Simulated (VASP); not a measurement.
Given:

```
CaF2
1.0
    0.00000     2.75807     2.75807
    2.75807     0.00000     2.75807
    2.75807     2.75807     0.00000
Ca F
1 2
Direct
  0.00000   0.00000   0.00000
  0.25000   0.25000   0.25000
  0.75000   0.75000   0.75000
```

Calculation: PBE GGA, VASP's PBE PAW potentials (set 64) (plane waves; VASP). Settings: 600 eV cut-off, 6×6×6 Γ-centred mesh, Gaussian smearing of 0.050 eV, potentials Ca_sv F.

Stress in GPa, positive for a compressed cell; the cube axes lie along x, y and z, and the ions stay on their sites.

```tsv
strain	σxx	σyy	σzz
none	-0.12	-0.12	-0.12
εxx = -1.0 %, εyy = -1.0 %, εzz = -1.0 %	2.40	2.40	2.40
εzz = +1.5 %	-0.69	-0.69	-2.36
εzz = +1.0 %	-0.51	-0.51	-1.63
```

Q: Fit C11 and C12 to these rows, and predict the stress for εxx = +1.5 %, εyy = +1.5 %, εzz = +1.5 %.

A: Least squares on Δσ_i = −C11 ε_i − C12 (ε_j + ε_k) over all components shown gives C11 = 156 GPa and C12 = 45 GPa, and so σxx, σyy, σzz = -3.80, -3.80, -3.80 GPa. The run gave -3.29, -3.29, -3.29 GPa; the difference holds the non-linear terms and numerical noise.

Left out are shears, moved atoms, failed runs and, from the fit, strains over 2.5 %.

The compound is CaF2 in the fluorite structure.
